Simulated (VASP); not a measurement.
A convergence study with VASP on CeO₂ (space group no. 225 when undisturbed): a few settings are varied, all else stays as given below, so the limit is that of these other settings. One atom is moved off its site, so that forces are finite.

```xyz
3
Lattice="0.0000 2.6915 2.6915 2.6915 0.0000 2.6915 2.6915 2.6915 0.0000" Properties=species:S:1:pos:R:3 pbc="T T T"
Ce     0.0000     0.0000     0.0500
O      1.3457     1.3457     1.3457
O      4.0372     4.0372     4.0372
```

Level of theory: PBE GGA, VASP's PBE PAW potentials (set 64) (plane waves; VASP 6.6.1). The last row used: 400 eV cut-off, 8×8×8 Γ-centred mesh, Fermi-Dirac smearing of 0.010 eV, potentials Ce O.

Gaps are read on the run's mesh, which can miss a band edge.

| setting | E (eV/atom) | pressure (GPa) | largest force (eV/Å) | gap on the mesh (eV) | irreducible k-points |
|---|---|---|---|---|---|
| EDIFF = 1E-01 | -8.7403 | -15.51 | 0.418 | 2.028 | 59 |
| EDIFF = 1E-02 | -8.7420 | -8.06 | 0.420 | 1.949 | 59 |
| EDIFF = 1E-03 | -8.7385 | 6.31 | 0.410 | 1.971 | 59 |
| EDIFF = 1E-04 | -8.7384 | 4.14 | 0.412 | 2.004 | 59 |
| EDIFF = 1E-05 | -8.7384 | 3.71 | 0.412 | 2.009 | 59 |
| EDIFF = 1E-06 | -8.7384 | 3.68 | 0.412 | 2.009 | 59 |
| EDIFF = 1E-07 | -8.7384 | 3.67 | 0.412 | 2.010 | 59 |
| EDIFF = 1E-08 | -8.7384 | 3.67 | 0.412 | 2.010 | 59 |
| EDIFF = 1E-10 | -8.7384 | 3.67 | 0.412 | 2.010 | 59 |

The pressure needs a tighter threshold than the energy: at EDIFF = 1E-04 the energy already stands at its final -8.7384 eV/atom, while the pressure is 4.14 GPa against 3.67 GPa in the last row.

Left out are rungs that failed or repeat a setting and relaxations that didn't move; long series are thinned to 24 rows.

The structure is a typed CeO2 crystal (space group no. 225). The cell was not relaxed at this level, it is distorted from the ideal structure. The run is not spin-polarised, so no magnetic state was tried.
